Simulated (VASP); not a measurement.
Level of theory: r2SCAN meta-GGA, VASP's PBE PAW potentials (set 64) (plane waves; VASP).

Input for VASP

### POSCAR
```
Al2O
1
    0.0000000000     2.7772606922     2.7772606922
    2.7772606922    -0.0000000000     2.7772606922
    2.7772606922     2.7772606922    -0.0000000000
O Al
1 2
Direct
  0.0000000000   0.0000000000   0.0000000000
  0.2500000000   0.2500000000   0.2500000000
  0.7500000000   0.7500000000   0.7500000000
```

### KPOINTS
```
Automatic mesh
0
Gamma
9 9 9
0 0 0
```

**INCAR**
```
SYSTEM = Al2O
PREC = Accurate
ENCUT = 520
EDIFF = 1E-6
NELM = 100
ALGO = Normal
LREAL = .FALSE.
LASPH = .TRUE.
ISMEAR = 1
SIGMA = 0.1
METAGGA = R2SCAN
LMIXTAU = .TRUE.
LWAVE = .FALSE.
LCHARG = .FALSE.
IBRION = 2
ISIF = 3
NSW = 60
EDIFFG = -0.02
```

POTCAR, in this order: O Al (PBE.64 set). Program: vasp_std.

The run wrote:

File OSZICAR:
```
       N       E                     dE             d eps       ncg     rms          rms(c)
DAV:   1     0.173652114031E+02    0.17365E+02   -0.50927E+03   700   0.105E+03
DAV:   2    -0.212378372405E+02   -0.38603E+02   -0.36598E+02   912   0.147E+02
DAV:   3    -0.237696407350E+02   -0.25318E+01   -0.24789E+01   812   0.411E+01
DAV:   4    -0.237917173177E+02   -0.22077E-01   -0.22032E-01   776   0.434E+00
DAV:   5    -0.237920489754E+02   -0.33166E-03   -0.33165E-03   784   0.568E-01    0.838E+00
DAV:   6    -0.184958456343E+02    0.52962E+01   -0.15152E+01   770   0.275E+01    0.516E+00
DAV:   7    -0.185179351079E+02   -0.22089E-01   -0.25660E+00   724   0.110E+01    0.182E+00
DAV:   8    -0.186039195637E+02   -0.85984E-01   -0.50001E-01   710   0.669E+00    0.545E-01
DAV:   9    -0.186200078436E+02   -0.16088E-01   -0.21593E-01   716   0.386E+00    0.162E-01
DAV:  10    -0.186450095251E+02   -0.25002E-01   -0.30036E-02   730   0.238E+00    0.761E-02
DAV:  11    -0.186262699464E+02    0.18740E-01   -0.48720E-02   700   0.275E+00    0.948E-02
DAV:  12    -0.186382431781E+02   -0.11973E-01   -0.99095E-03   708   0.106E+00    0.319E-02
DAV:  13    -0.186382627107E+02   -0.19533E-04   -0.24381E-04   786   0.177E-01    0.192E-02
DAV:  14    -0.186386815184E+02   -0.41881E-03   -0.37686E-04   722   0.247E-01    0.300E-02
DAV:  15    -0.186387663276E+02   -0.84809E-04   -0.90436E-05   748   0.110E-01    0.151E-02
DAV:  16    -0.186387726712E+02   -0.63436E-05   -0.21611E-05   728   0.514E-02    0.939E-03
DAV:  17    -0.186387831137E+02   -0.10442E-04   -0.74021E-06   744   0.333E-02    0.439E-03
DAV:  18    -0.186387822426E+02    0.87114E-06   -0.28883E-06   402   0.147E-02
   1 F= -.18638782E+02 E0= -.18638719E+02  d E =-.186388E+02
       N       E                     dE             d eps       ncg     rms          rms(c)
DAV:   1    -0.187323780498E+02   -0.93595E-01   -0.13856E+00   728   0.112E+01    0.245E+00
DAV:   2    -0.186915941066E+02    0.40784E-01   -0.14266E+00   786   0.868E+00    0.139E+00
DAV:   3    -0.186490329701E+02    0.42561E-01   -0.25024E-01   826   0.336E+00    0.159E-01
DAV:   4    -0.186440586378E+02    0.49743E-02   -0.15155E-02   704   0.120E+00    0.153E-01
DAV:   5    -0.186435178864E+02    0.54075E-03   -0.12908E-02   700   0.123E+00    0.851E-02
DAV:   6    -0.186490998021E+02   -0.55819E-02   -0.70194E-03   700   0.720E-01    0.810E-02
DAV:   7    -0.186489853994E+02    0.11440E-03   -0.25433E-04   708   0.159E-01    0.447E-02
DAV:   8    -0.186489239640E+02    0.61435E-04   -0.50590E-04   704   0.215E-01    0.190E-02
DAV:   9    -0.186490555913E+02   -0.13163E-03   -0.14412E-04   702   0.155E-01    0.422E-03
DAV:  10    -0.186490490492E+02    0.65421E-05   -0.23357E-06   666   0.194E-02    0.210E-03
DAV:  11    -0.186490512267E+02   -0.21774E-05   -0.86962E-07   356   0.109E-02    0.469E-03
DAV:  12    -0.186490505085E+02    0.71822E-06   -0.27452E-07   350   0.649E-03
   2 F= -.18649051E+02 E0= -.18648956E+02  d E =-.102683E-01
```

### OUTCAR
```
------------------------ aborting loop because EDIFF is reached ----------------------------------------
  FORCE on cell =-STRESS in cart. coord.  units (eV):
  Direction    XX          YY          ZZ          XY          YZ          ZX
  --------------------------------------------------------------------------------------
  Total        0.0344656      0.0344656      0.0344656     -0.0000000      0.0000000      0.0000000
  in kB        1.2497707      1.2497707      1.2497707     -0.0000000      0.0000000      0.0000000
  external PRESSURE =       1.2497707 kB  Pullay stress =       0.0000000 kB
  volume of cell :       44.18
      direct lattice vectors                 reciprocal lattice vectors
    -0.000000000  2.805942922  2.805942922    -0.178193218  0.178193218  0.178193218
     2.805942922  0.000000000  2.805942922     0.178193218 -0.178193218  0.178193218
     2.805942922  2.805942922  0.000000000     0.178193218  0.178193218 -0.178193218
 POSITION                                       TOTAL-FORCE (eV/Angst)
 -----------------------------------------------------------------------------------
      5.61189      5.61189      5.61189        -0.000000      0.000000     -0.000000
      1.40297      1.40297      1.40297         0.000000      0.000000      0.000000
      4.20891      4.20891      4.20891        -0.000000     -0.000000     -0.000000
 -----------------------------------------------------------------------------------
    total drift:                                0.000000     -0.000000      0.000000
  FREE ENERGIE OF THE ION-ELECTRON SYSTEM (eV)
  ---------------------------------------------------
  free  energy   TOTEN  =       -18.6490505085 eV

  energy  without entropy=      -18.6487661240  energy(sigma->0) =      -18.64895571

 reached required accuracy - stopping structural energy minimisation
```
(Selected blocks of OUTCAR.)

### CONTCAR
```
Al2O
   1.00000000000000
    -0.0000000000000000    2.8059429219309036    2.8059429219309036
     2.8059429219309036    0.0000000000000000    2.8059429219309036
     2.8059429219309036    2.8059429219309036    0.0000000000000000
  O               Al
     1     2
Direct
     1.0000000000000000    1.0000000000000000    1.0000000000000000
     0.2500000000000000    0.2500000000000000    0.2500000000000000
     0.7500000000000000    0.7500000000000000    0.7500000000000000
```

Energy and stress use the plane-wave basis of the starting cell.

The structure comes from a measured Al2O entry (Fm-3m) of the Crystallography Open Database, whose conditions weren't checked. This run relaxes it. The entry's lattice vectors have components of 2.49 Å, against 2.81 Å after relaxation. So large an expansion makes it doubtful that this antifluorite arrangement is the phase that was measured, and it is best read as a hypothetical crystal. Symmetry was kept, so distortions that lower it aren't found. The start is the result of an earlier pass.
